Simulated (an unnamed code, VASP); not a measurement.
# Cross-check of RbVS3 between VASP and the unnamed code, part 2 of 3

Aim: how closely do two programs agree when they are given the same cell, functional and k mesh? The cell is generated by rule, not measured, and may not be a known phase. The cell is taken from a series of runs on this material, whose earlier steps may have relaxed, scaled, displaced or heated it; both programs get it as it stands.

VASP 6.6.1 and the unnamed code.

So far: Starting point; the unnamed code: zone-centre phonons, PBEsol.

**3. VASP: zone-centre phonons, PBEsol**

Level of this step: PBEsol, no spin polarisation; plane waves and PAW (Rb_sv, V_sv, S); invented cell (VASP).

The same cell, functional, mesh and smearing now go to VASP, with its own data sets.

Lines of VASP's logs that name or quote its potential files are left out.

The input, INCAR:

```
SYSTEM = RbVS3
PREC = Accurate
ENCUT = 500
EDIFF = 1E-08
NELM = 120
ISMEAR = 1
SIGMA = 0.2
LREAL = .FALSE.
ALGO = Normal
GGA = PS
NBANDS = 26
LASPH = .TRUE.
LORBIT = 11
LWAVE = .FALSE.
LCHARG = .FALSE.
ISIF = 2
IBRION = 8
GGA_COMPAT = .FALSE.
KPAR = 2
```

The input, POSCAR:

```
RbVS3
1.0
    4.6426622666      0.0000000000      0.0000000000
    0.0000000000      4.6426622666      0.0000000000
    0.0000000000      0.0000000000      4.6426622666
Rb V S
1 1 3
Direct
    0.0000000000      0.0000000000      0.0000000000
    0.5000000000      0.5000000000      0.5000000000
    0.5000000000      0.5000000000      0.0000000000
    0.5000000000      0.0000000000      0.5000000000
    0.0000000000      0.5000000000      0.5000000000
```

The input, KPOINTS:

```
Automatic mesh
0
Gamma
8 8 8
0 0 0
```

Potentials, in the order of the species: Rb_sv, V_sv and S (PBE family, release 64).

Launch:

```bash
> mpirun -np 2 vasp_std
```

Log:

```text
[banner, memory and clock lines left out]
running    2 mpi-ranks, on    1 nodes
 distrk:  each k-point on    1 cores,    2 groups
 distr:  one band on    1 cores,    1 groups

 POSCAR found type information on POSCAR RbV S
 POSCAR found :  3 types and       5 ions
|                                                                             |
|               ----> ADVICE to this user running VASP <----                  |
|                                                                             |
|     You enforced a specific xc type in the INCAR file but a different       |
|     [... a line on the potential file left out ...]
|     I HOPE YOU KNOW WHAT YOU ARE DOING!                                     |
|                                                                             |

 LDA part: xc-table for (Slater+PW92), standard interpolation
 POSCAR, INCAR and KPOINTS ok, starting setup
 FFT: planning ... GRIDC
 FFT: planning ... GRID_SOFT
 FFT: planning ... GRID
 WAVECAR not read
 entering main loop
       N       E                     dE             d eps       ncg     rms          rms(c)
DAV:   1     0.333256096667E+03    0.33326E+03   -0.20607E+04  1940   0.141E+03
DAV:   2    -0.905721865422E+01   -0.34231E+03   -0.33471E+03  2194   0.349E+02
DAV:   3    -0.337515299812E+02   -0.24694E+02   -0.24014E+02  2172   0.897E+01
DAV:   4    -0.344225508825E+02   -0.67102E+00   -0.67005E+00  2608   0.147E+01
DAV:   5    -0.344359152715E+02   -0.13364E-01   -0.13359E-01  2428   0.188E+00    0.256E+01
DAV:   6    -0.453567631666E+02   -0.10921E+02   -0.25495E+02  1958   0.591E+01    0.459E+01
DAV:   7    -0.290335903845E+02    0.16323E+02   -0.10427E+02  1926   0.821E+01    0.144E+01
DAV:   8    -0.276952699118E+02    0.13383E+01   -0.65343E+00  1884   0.139E+01    0.340E+00
DAV:   9    -0.276249522762E+02    0.70318E-01   -0.44999E-01  2188   0.396E+00    0.159E+00
DAV:  10    -0.276368621359E+02   -0.11910E-01   -0.26627E-01  2132   0.250E+00    0.208E+00
DAV:  11    -0.275992828125E+02    0.37579E-01   -0.14358E-01  2116   0.229E+00    0.464E-01
DAV:  12    -0.276038167678E+02   -0.45340E-02   -0.23884E-02  2108   0.998E-01    0.747E-01
DAV:  13    -0.275991870906E+02    0.46297E-02   -0.16713E-02  2162   0.726E-01    0.974E-02
DAV:  14    -0.275991718521E+02    0.15238E-04   -0.34655E-04  1986   0.108E-01    0.661E-02
DAV:  15    -0.275991484348E+02    0.23417E-04   -0.82242E-05  2234   0.425E-02    0.232E-02
DAV:  16    -0.275991552367E+02   -0.68019E-05   -0.23224E-05  2262   0.269E-02    0.268E-02
DAV:  17    -0.275991489686E+02    0.62681E-05   -0.15573E-05  2192   0.236E-02    0.531E-03
DAV:  18    -0.275991487805E+02    0.18815E-06   -0.12987E-06  1960   0.521E-03    0.158E-03
DAV:  19    -0.275991487820E+02   -0.15566E-08   -0.30011E-08  1768   0.913E-04
   1 F= -.27599149E+02 E0= -.27591621E+02  d E =-.225823E-01
 Linear response reoptimize wavefunctions to high precision
DAV:   1    -0.275991487808E+02    0.12524E-08   -0.61079E-09  1448   0.668E-04
DAV:   2    -0.275991487809E+02   -0.77307E-10   -0.49449E-10  1114   0.150E-04
 Linear response DOF=           4
 Linear response progress:
  Degree of freedom:   1/  4
       N       E                     dE             d eps       ncg     rms          rms(c)
RMM:   1    -0.233101593879E+00   -0.23310E+00    0.17947E-01  7811   0.179E+00
RMM:   2    -0.237915019309E+00   -0.48134E-02   -0.23843E-02  7026   0.436E-01    0.379E-02
RMM:   3    -0.239118075376E+00   -0.12031E-02   -0.33883E-03  7448   0.167E-01    0.190E-02
RMM:   4    -0.239265272507E+00   -0.14720E-03   -0.54395E-04  7711   0.582E-02    0.124E-02
RMM:   5    -0.239289431779E+00   -0.24159E-04   -0.97712E-05  7825   0.245E-02    0.887E-03
RMM:   6    -0.239319603177E+00   -0.30171E-04   -0.19103E-05  7107   0.152E-02    0.869E-03
RMM:   7    -0.239328776989E+00   -0.91738E-05   -0.10509E-05  6993   0.908E-03    0.295E-03
RMM:   8    -0.239321878564E+00    0.68984E-05   -0.72955E-07  7564   0.459E-03    0.151E-03
RMM:   9    -0.239325216369E+00   -0.33378E-05   -0.30906E-06  8062   0.228E-03    0.785E-04
RMM:  10    -0.239328066619E+00   -0.28502E-05    0.17868E-07  8227   0.123E-03    0.206E-04
RMM:  11    -0.239327860232E+00    0.20639E-06   -0.92683E-07  8384   0.710E-04    0.175E-04
RMM:  12    -0.239328140855E+00   -0.28062E-06    0.18234E-07  8285   0.413E-04    0.962E-05
RMM:  13    -0.239328282580E+00   -0.14172E-06   -0.14265E-07  8158   0.282E-04    0.101E-05
RMM:  14    -0.239328267843E+00    0.14737E-07    0.65497E-08  8584   0.159E-04    0.336E-05
RMM:  15    -0.239328337331E+00   -0.69488E-07   -0.50589E-08  7974   0.119E-04    0.968E-06
RMM:  16    -0.239328369589E+00   -0.32258E-07    0.10957E-08  8102   0.758E-05    0.356E-06
RMM:  17    -0.239328372617E+00   -0.30275E-08   -0.45299E-08  7163   0.571E-05    0.625E-06
 first order change of Fermi-energy  -0.85866E-04
 force on displaced ion       1 direction 1 :  -2.993  -0.000  -0.000
 Linear response progress:
  Degree of freedom:   2/  4
       N       E                     dE             d eps       ncg     rms          rms(c)
RMM:   1    -0.114799635098E+01   -0.11480E+01   -0.18960E+01  4400   0.561E+01
RMM:   2    -0.102517316405E+01    0.12282E+00   -0.27459E-01  5819   0.312E+00    0.216E-01
RMM:   3    -0.102850871088E+01   -0.33355E-02   -0.24514E-02  6552   0.673E-01    0.106E-01
RMM:   4    -0.102683395915E+01    0.16748E-02   -0.10803E-03  6666   0.187E-01    0.401E-02
RMM:   5    -0.102665662290E+01    0.17734E-03   -0.99148E-05  6305   0.644E-02    0.538E-02
RMM:   6    -0.102644267912E+01    0.21394E-03   -0.27700E-05  6130   0.349E-02    0.120E-02
RMM:   7    -0.102609200807E+01    0.35067E-03   -0.75200E-06  6802   0.151E-02    0.170E-03
RMM:   8    -0.102609242161E+01   -0.41354E-06   -0.52227E-07  7155   0.460E-03    0.960E-04
RMM:   9    -0.102610537690E+01   -0.12955E-04   -0.15404E-07  7594   0.198E-03    0.520E-04
RMM:  10    -0.102610802786E+01   -0.26510E-05   -0.27307E-08  7671   0.870E-04    0.208E-04
RMM:  11    -0.102610979781E+01   -0.17699E-05   -0.85562E-08  7674   0.432E-04    0.394E-05
RMM:  12    -0.102611025390E+01   -0.45610E-06   -0.33224E-08  8538   0.222E-04    0.123E-05
RMM:  13    -0.102611002872E+01    0.22518E-06   -0.29894E-08  8472   0.138E-04    0.514E-06
RMM:  14    -0.102610996720E+01    0.61521E-07   -0.32165E-08  8985   0.978E-05    0.203E-06
RMM:  15    -0.102610993273E+01    0.34469E-07   -0.72536E-09  8878   0.745E-05    0.112E-06
RMM:  16    -0.102610996260E+01   -0.29872E-07   -0.16228E-08  8613   0.611E-05    0.619E-07
RMM:  17    -0.102610995224E+01    0.10359E-07   -0.91213E-09  7916   0.524E-05    0.391E-07
RMM:  18    -0.102610995165E+01    0.58611E-09   -0.64695E-09  7502   0.470E-05    0.463E-07
 first order change of Fermi-energy   0.14501E-02
 force on displaced ion       2 direction 1 :   0.407   0.000  -0.000
 Linear response progress:
  Degree of freedom:   3/  4
       N       E                     dE             d eps       ncg     rms          rms(c)
RMM:   1    -0.113941760817E+00   -0.11394E+00   -0.24693E-02 13995   0.134E+00
RMM:   2    -0.110077212026E+00    0.38645E-02   -0.88593E-03 10098   0.372E-01    0.322E-02
RMM:   3    -0.110454410351E+00   -0.37720E-03   -0.69830E-04 10558   0.771E-02    0.205E-02
RMM:   4    -0.110737753257E+00   -0.28334E-03   -0.10482E-04 11082   0.293E-02    0.948E-03
RMM:   5    -0.110767122994E+00   -0.29370E-04   -0.14561E-05 12296   0.106E-02    0.755E-03
RMM:   6    -0.110770735342E+00   -0.36123E-05   -0.10861E-06 11566   0.693E-03    0.753E-03
RMM:   7    -0.110777502507E+00   -0.67672E-05    0.15144E-06 11122   0.471E-03    0.123E-03
RMM:   8    -0.110783513663E+00   -0.60112E-05   -0.60166E-06 13379   0.155E-03    0.554E-04
RMM:   9    -0.110786407898E+00   -0.28942E-05    0.36828E-06 12922   0.747E-04    0.287E-04
RMM:  10    -0.110785702550E+00    0.70535E-06    0.68137E-07 13774   0.392E-04    0.776E-05
RMM:  11    -0.110786284296E+00   -0.58175E-06   -0.96260E-07 13633   0.222E-04    0.306E-05
RMM:  12    -0.110786234902E+00    0.49393E-07    0.50576E-07 14522   0.130E-04    0.134E-05
RMM:  13    -0.110786195671E+00    0.39231E-07   -0.47974E-07 14398   0.821E-05    0.115E-05
RMM:  14    -0.110786164175E+00    0.31496E-07    0.40568E-08 13931   0.564E-05    0.346E-06
RMM:  15    -0.110786159156E+00    0.50194E-08   -0.20748E-07 13458   0.414E-05    0.278E-06
RMM:  16    -0.110786156566E+00    0.25901E-08    0.20535E-09 12473   0.330E-05    0.488E-07
 first order change of Fermi-energy  -0.21319E-04
 force on displaced ion       3 direction 1 :  -2.948   0.000   0.000
 Linear response progress:
  Degree of freedom:   4/  4
       N       E                     dE             d eps       ncg     rms          rms(c)
RMM:   1    -0.130199128831E+00   -0.13020E+00   -0.91453E-02  8189   0.182E+00
RMM:   2    -0.116072103089E+00    0.14127E-01   -0.10754E-02  6140   0.469E-01    0.206E-01
RMM:   3    -0.116526704647E+00   -0.45460E-03   -0.11787E-03  5912   0.145E-01    0.876E-02
RMM:   4    -0.117066335389E+00   -0.53963E-03   -0.39565E-04  6098   0.847E-02    0.313E-02
RMM:   5    -0.117067610926E+00   -0.12755E-05   -0.29253E-05  6042   0.354E-02    0.284E-02
RMM:   6    -0.117081235662E+00   -0.13625E-04   -0.20988E-05  5905   0.262E-02    0.532E-03
RMM:   7    -0.117098067423E+00   -0.16832E-04   -0.22482E-06  7063   0.761E-03    0.385E-03
RMM:   8    -0.117109733089E+00   -0.11666E-04   -0.23597E-07  6850   0.289E-03    0.171E-03
RMM:   9    -0.117114444208E+00   -0.47111E-05    0.11010E-07  7187   0.134E-03    0.375E-04
RMM:  10    -0.117114318839E+00    0.12537E-06    0.30930E-07  7385   0.499E-04    0.291E-04
RMM:  11    -0.117115500770E+00   -0.11819E-05    0.35270E-07  7606   0.325E-04    0.645E-05
RMM:  12    -0.117115536052E+00   -0.35281E-07    0.13842E-06  7766   0.138E-04    0.275E-05
RMM:  13    -0.117115478718E+00    0.57334E-07   -0.16848E-07  7902   0.830E-05    0.987E-06
RMM:  14    -0.117115504127E+00   -0.25409E-07    0.16930E-07  8344   0.524E-05    0.351E-06
RMM:  15    -0.117115497750E+00    0.63772E-08   -0.22103E-08  8350   0.378E-05    0.210E-06
 first order change of Fermi-energy  -0.13138E-02
 force on displaced ion       3 direction 3 :   0.000  -0.000  -7.852
 Linear response finished
```

[end of part 2 of 3]

[Lines on the potential files, build, host, timing and source positions are cut from VASP's logs without a mark.]

[Logs are printed without paths, hosts, clocks, repeated set-up lines and the standing remarks that a program may print on its own settings, such as how far it seeks lower states.]

[Hosts, paths, dates, database ids (printed as entryN), source tags and the programs' standing remarks are cut or masked in the printed files.]

[VASP runs that did not converge can be left out without a line of their own.]
